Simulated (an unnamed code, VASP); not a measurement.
**W (S3(111) boundary in bcc W) in two plane-wave programs**

One calculation is typed for both programs; each brings its own data sets. How far apart do they land? The structure shown is the start of the unnamed-code relaxation below; VASP solves that cell, so the two are compared at the walk's first step.

Calculated with the unnamed code; plane waves, with VASP 6.6.1 beside it; r2SCAN.

## Step 1: The starting structure

The cell holds 21 atoms: 21 W. Cell: a = 4.476 Å, b = 4.476 Å, c = 30.186 Å, α = 90.0°, β = 90.0°, γ = 120.0°. It derives from W. As first built, before any earlier steps moved the atoms or strained the cell (in the runner's words): plane [1, 1, 1]; removed 2; opened 0. Vacuum lies along c.

## Step 2: unnamed code: relaxation, r2SCAN

The unnamed code runs on its PAW soft_1 files.

The two programs are compared at the cell with which this relaxation starts, whose forces are those of its first step.

The input, input.yaml:

```yaml
crystal:
  lattice:
    - [4.4757030822, 0.0, 0.0]
    - [-2.2378515411, 3.876072569, 0.0]
    - [0.0, 0.0, 30.185580386]
  atoms:
    - { symbol: W, position: [0.0, 1.0e-10, 0.1656420031] }
    - { symbol: W, position: [0.3333333334, 0.6666666667, 0.195908079] }
    - { symbol: W, position: [0.6666666667, 0.3333333334, 0.2261741548] }
    - { symbol: W, position: [0.0, 1.0e-10, 0.2564402307] }
    - { symbol: W, position: [0.3333333334, 0.6666666667, 0.2867063066] }
    - { symbol: W, position: [0.6666666667, 0.3333333334, 0.3169723824] }
    - { symbol: W, position: [0.0, 0.0, 0.3472384583] }
    - { symbol: W, position: [0.3333333333, 0.6666666667, 0.3775045342] }
    - { symbol: W, position: [0.6666666667, 0.3333333333, 0.40777061] }
    - { symbol: W, position: [0.0, 0.0, 0.4380366859] }
    - { symbol: W, position: [0.3333333333, 0.6666666667, 0.4985688376] }
    - { symbol: W, position: [0.0, 0.0, 0.5288349135] }
    - { symbol: W, position: [0.6666666667, 0.3333333334, 0.5591009894] }
    - { symbol: W, position: [0.3333333334, 0.6666666667, 0.5893670652] }
    - { symbol: W, position: [0.0, 1.0e-10, 0.6196331411] }
    - { symbol: W, position: [0.6666666667, 0.3333333334, 0.6498992169] }
    - { symbol: W, position: [0.3333333334, 0.6666666667, 0.6801652928] }
    - { symbol: W, position: [0.0, 1.0e-10, 0.7104313687] }
    - { symbol: W, position: [0.6666666667, 0.3333333334, 0.7406974445] }
    - { symbol: W, position: [0.3333333334, 0.6666666668, 0.7709635204] }
    - { symbol: W, position: [1.0e-10, 1.0e-10, 0.8012295963] }
kpoints:
  mp_grid: { grid: [6, 6, 1] }
hamiltonian:
  xc: r2scan
  pseudopotentials: { kind: paw, paw: { folder: soft_1 } }
scf:
  occupations: { method: fermi_dirac, width: 0.1 }
relax:
  f_tol: 0.03
  max_steps: 80
  constraints: [{ sites: [0, 1, 2, 3] }]
```

Launch:

```console
$ dft run input.yaml --threads 4 --pin off --max-ram 15360MiB --backend cpu --events-out ev --progress --plain --runs-dir out
```

Numbers of over 12 decimals in the logs are rounded to 6 here.

The program printed:

```text
Engine: dft, aarch64-unknown-linux-gnu
Pseudopotentials: kind: paw
Pseudopotential: W, paw, valence charge 14, recommended cutoff 500 eV (meta_gga), soft_1/W.paw
Functional definition: r2SCAN
  parameter k0 = 0.174
  parameter k1 = 0.065
  parameter a1 = 4.9479
  exchange = r2scan_x(k0 = k0, k1 = k1, a1 = a1)
  correlation = r2scan_c
Crystal: 21 atoms, lattice volume = 523.664 Å³
Basis set: ecut = 500 eV, 13293 PW (Γ), exchange–correlation on 144×144×900 points (64 copies of the dense FFT grid, shifted against one another)
Bands: 177, of which v1, the nominal top of the filled ones, is band 147 counted from 1 (146 counted from 0)
Symmetry: 6 space group operations
Space group: P3m1 (ITA 156), of the structure as read, at distance tolerance 8.1e-5 Å
k-points: 7 of 36 (time reversal used)
Non-local potential: W, projectors of the file, l = 0: 3, l = 1: 2, l = 2: 2, l = 3: 1
PAW form: soft (Blöchl's): semilocal exchange-correlation on the pseudo side does not see the compensation charge
PAW frozen core: W, regenerated for the run's functional (the file was generated under x = pbe(κ = 0.804, μ = 0.219515), c = pbe(β = 0.066725))
PAW one-centre angular grid: W, 590 points (default); XC on 160 Gauss nodes
Initial density: superposition of atomic densities (neutral atoms: chi_scale 0, normalization atom)
Initial wavefunctions: pseudopotential atomic-orbital guess
Functional: x = r2scan, c = r2scan; τ floored in thin density (d = 2e-4 eV/Å³)
SCF iter   1: F=—  HF=-218355.622891 eV  |F-HF|=—  |Δ(HF+E_count)|=         —  Δρ=5.46e-2  dr2=1.30e2  dr2_τ=1.01e0  ethr=3.10e-3  ⟨swp⟩=8.0  Hψ=5351  notcnv=0
preconditioner: auto → LDOS  [metal: Δε(μ)=0.079 eV  Ē_g=5.196 eV  σ=0.100 eV  W_gap=0.19  n_scr=136 (ndim 8)  ℏωp=18.2 eV  f_vac=0.272  D(μ)=13.44/eV (n_scr^D=98)  β→1.0]
SCF iter   2: F=—  HF=-218354.253249 eV  |F-HF|=—  |Δ(HF+E_count)|=    1.37e0  Δρ=4.48e-2  dr2=1.25e2  dr2_τ=2.87e0  ethr=3.10e-3  ⟨swp⟩=5.9  Hψ=3812  notcnv=0  defer=1
SCF iter   3: F=—  HF=-218350.333894 eV  |F-HF|=—  |Δ(HF+E_count)|=    3.92e0  Δρ=1.59e-2  dr2=3.93e0  dr2_τ=4.11e-1  ethr=3.10e-3  ⟨swp⟩=4.3  Hψ=2594  notcnv=0  defer=11
SCF iter   4: F=—  HF=-218349.961034 eV  |F-HF|=—  |Δ(HF+E_count)|=   3.73e-1  Δρ=4.92e-3  dr2=2.28e-1  dr2_τ=4.24e-2  ethr=1.34e-3  ⟨swp⟩=4.7  Hψ=2304  notcnv=0  defer=8
SCF iter   5: F=—  HF=-218349.986646 eV  |F-HF|=—  |Δ(HF+E_count)|=   2.56e-2  Δρ=3.34e-3  dr2=2.44e-1  dr2_τ=1.67e-2  ethr=7.74e-5  ⟨swp⟩=3.6  Hψ=2561  notcnv=0  defer=7
SCF iter   6: F=—  HF=-218349.977603 eV  |F-HF|=—  |Δ(HF+E_count)|=   9.04e-3  Δρ=7.77e-4  dr2=1.03e-2  dr2_τ=7.60e-4  ethr=7.74e-5  ⟨swp⟩=2.0  Hψ=1518  notcnv=0  defer=7
SCF iter   7: F=—  HF=-218349.977288 eV  |F-HF|=—  |Δ(HF+E_count)|=   3.15e-4  Δρ=3.57e-4  dr2=2.87e-3  dr2_τ=2.34e-4  ethr=3.50e-6  ⟨swp⟩=2.1  Hψ=1725  notcnv=0  defer=7
SCF iter   8: F=—  HF=-218349.977281 eV  |F-HF|=—  |Δ(HF+E_count)|=   7.44e-6  Δρ=1.60e-4  dr2=6.77e-4  dr2_τ=4.78e-5  ethr=9.78e-7  ⟨swp⟩=2.1  Hψ=1689  notcnv=0  defer=7
SCF iter   9: F=—  HF=-218349.977279 eV  |F-HF|=—  |Δ(HF+E_count)|=   1.73e-6  Δρ=5.82e-5  dr2=4.56e-5  dr2_τ=7.09e-6  ethr=2.30e-7  ⟨swp⟩=2.3  Hψ=1737  notcnv=0  defer=7
SCF iter  10: F=-218349.977278 eV  HF=-218349.977278 eV  |F-HF|=7.03e-8  |Δ(HF+E_count)|=   1.04e-6  Δρ=1.97e-5  dr2=4.31e-6  dr2_τ=4.43e-7  ethr=7.65e-9  ⟨swp⟩=5.0  Hψ=3984  notcnv=0
SCF 1 converged in 10 iterations: F = -218349.977278 eV  dr2 = 4.31e-6
  greatest PAW one-centre occupation: 1.000 electrons in one spin orbital (limit 2), on the W atom at site 11 (counted from 0), in its partial waves of l = 0
relax step   1: F+E_penalty+E_count = -218349.97727822 eV  Δ(F+E_penalty+E_count) = +0.000e0 eV  max|allowed force component| = 2.694e0 eV/Å  Δτ_max = 0.0000 Å  (10 SCF iters, dr2 threshold 2.25e-5 eV, accepted)
[...]
relax step   6: F+E_penalty+E_count = -218351.86321712 eV  Δ(F+E_penalty+E_count) = -6.195e-2 eV  max|allowed force component| = 9.053e-2 eV/Å  Δτ_max = 0.1550 Å  (8 SCF iters, dr2 threshold 2.61e-5 eV, accepted)
[...]
relax step   7: F+E_penalty+E_count = -218351.86648350 eV  Δ(F+E_penalty+E_count) = -3.266e-3 eV  max|allowed force component| = 4.378e-2 eV/Å  Δτ_max = 0.0452 Å  (9 SCF iters, accepted)
[...]
relax step   8: F+E_penalty+E_count = -218351.86667581 eV  Δ(F+E_penalty+E_count) = -1.923e-4 eV  max|allowed force component| = 8.306e-3 eV/Å  Δτ_max = 0.0021 Å  (5 SCF iters, accepted)
iter 1 solved again at ethr=2.40e-11 eV; its pass at ethr=3.10e-3 eV (dr2=7.04e-8 eV) is discarded
SCF iter   1: F=—  HF=-218351.866676 eV  |F-HF|=—  |Δ(HF+E_count)|=         —  Δρ=3.25e-6  dr2=7.06e-8  dr2_τ=1.89e-8  ethr=2.40e-11  ⟨swp⟩=2.0  Hψ=4651  notcnv=0  defer=2
SCF iter   2: F=-218351.866676 eV  HF=-218351.866676 eV  |F-HF|=9.47e-8  |Δ(HF+E_count)|=   2.91e-9  Δρ=2.52e-6  dr2=8.64e-8  dr2_τ=1.00e-8  ethr=2.40e-11  ⟨swp⟩=5.1  Hψ=4050  notcnv=0
SCF 9 converged in 2 iterations: F = -218351.866676 eV  dr2 = 8.64e-8
SCF converged after 2 iterations
Free energy (F): -218351.866676 eV
Harris-Foulkes:  -218351.866676 eV  (|F-HF|=9.47e-8)
Internal energy: -218351.426094 eV  (E = F + TS)
E sigma→0 (E₀):  -218351.646385 eV
Entropy (-TS):   -0.440582 eV (-20.980 meV/atom)
Fermi energy:    12.600463 eV
--- Per-component energies (eV) ---
  E_band       = -4832.960193
  E_kinetic    = 8851.139332
  E_local      = -285672.408110  (includes V_loc(G=0)·N_el)
  E_nonlocal   = -516.262630
  E_hartree    = 140544.287039
  E_xc         = -5244.335102
  E_vxc        = -5289.737645  (∫ρ·V_xc dr)
  E_paw        = -180763.464114  (= ΣΔE_a)
  E_vpaw       = -3571.594615  (= ΣTr[D̂ρ^β])
  E_aug_tail   = 0.001436  (compensation charges beyond the density's cutoff)
  E_vtau       = 277.362156  (kinetic-family band-sum trace: ∫τ·v_τ [+ j·A + Jᵃ·Aᵃ] dr)
  E_ewald      = 104461.967285
  E_core_change = -12.351229  (= ΣΔE_core)
  E_smearing   = -0.440582  (= −TS)
  E_closure    = 0.000000  (closes the sum)
  Σ components = -218351.866676   (vs F -218351.866676, Δ=0.00e0)
--- Forces (eV/Å), atoms counted from 1 ---
  atom   1  W      0.00000000     0.00000000     2.75480312
  atom   2  W     -0.00000000    -0.00000000    -0.08427290
  atom   3  W     -0.00000000    -0.00000000    -1.30026362
  atom   4  W     -0.00000000    -0.00000000    -1.37318343
  atom   5  W      0.00000000     0.00000000    -0.00079884
  atom   6  W      0.00000000     0.00000000    -0.00697411
  atom   7  W     -0.00000000    -0.00000000     0.00744555
  atom   8  W      0.00000000     0.00000000     0.00278585
  atom   9  W      0.00000000     0.00000000    -0.00195886
  atom  10  W      0.00000000    -0.00000000    -0.00215261
  atom  11  W     -0.00000000    -0.00000000     0.00062138
  atom  12  W      0.00000000    -0.00000000    -0.00479480
  atom  13  W      0.00000000     0.00000000     0.00707158
  atom  14  W      0.00000000     0.00000000    -0.00222792
  atom  15  W     -0.00000000    -0.00000000    -0.00075925
  atom  16  W      0.00000000     0.00000000     0.00819057
  atom  17  W      0.00000000    -0.00000000     0.00239341
  atom  18  W      0.00000000     0.00000000    -0.00305605
  atom  19  W     -0.00000000    -0.00000000    -0.00243062
  atom  20  W      0.00000000    -0.00000000     0.00119266
  atom  21  W      0.00000000     0.00000000    -0.00165834
  max |Σ_I F_I| component: 2.73e-5 eV/Å
--- Relaxed structure (8 steps of the walk, 8 accepted, 0 SCFs on fresh bases) ---
  F+E_penalty+E_count = -218351.86667581 eV   max|allowed force component| = 8.306e-3 eV/Å
  atoms:
    - { symbol: W, position: [8.569479121237499e-19, -3.622432035228994e-18, 0.165642] }
    - { symbol: W, position: [0.333333, 0.666667, 0.195908] }
    - { symbol: W, position: [0.666667, 0.333333, 0.226174] }
    - { symbol: W, position: [8.569479121237499e-19, -3.622432035228994e-18, 0.256440] }
    - { symbol: W, position: [0.333333, 0.666667, 0.286359] }
    - { symbol: W, position: [0.666667, 0.333333, 0.317504] }
    - { symbol: W, position: [-5.8394734524938744e-18, 0, 0.346764] }
    - { symbol: W, position: [0.333333, 0.666667, 0.378885] }
    - { symbol: W, position: [0.666667, 0.333333, 0.408593] }
    - { symbol: W, position: [-1.0429156410339922e-17, 0, 0.433443] }
    - { symbol: W, position: [0.333333, 0.666667, 0.474128] }
    - { symbol: W, position: [-1.9962205719912206e-17, 0, 0.515685] }
    - { symbol: W, position: [0.666667, 0.333333, 0.540102] }
    - { symbol: W, position: [0.333333, 0.666667, 0.569726] }
    - { symbol: W, position: [-1.86594860029526e-17, -3.622432035228996e-18, 0.602117] }
    - { symbol: W, position: [0.666667, 0.333333, 0.631468] }
    - { symbol: W, position: [0.333333, 0.666667, 0.662767] }
    - { symbol: W, position: [-1.9399471126671287e-17, -3.622432035228996e-18, 0.692251] }
    - { symbol: W, position: [0.666667, 0.333333, 0.727035] }
    - { symbol: W, position: [0.333333, 0.666667, 0.750649] }
    - { symbol: W, position: [-3.418637793382317e-17, 2.058346038690964e-18, 0.774729] }
```

Wall time 5 min (4 threads of Arm Neoverse V1, shared host); peak memory 3.1 GiB.

[end of part 1 of 3]

[Lines on the potential files, build, host, timing and source positions are cut from VASP's logs without a mark.]

[Logs are printed without paths, hosts, clocks, repeated set-up lines and the standing remarks that a program may print on its own settings, such as how far it seeks lower states.]

[Hosts, paths, dates, database ids (printed as entryN), source tags and the programs' standing remarks are cut or masked in the printed files.]

[VASP runs that did not converge can be left out without a line of their own.]
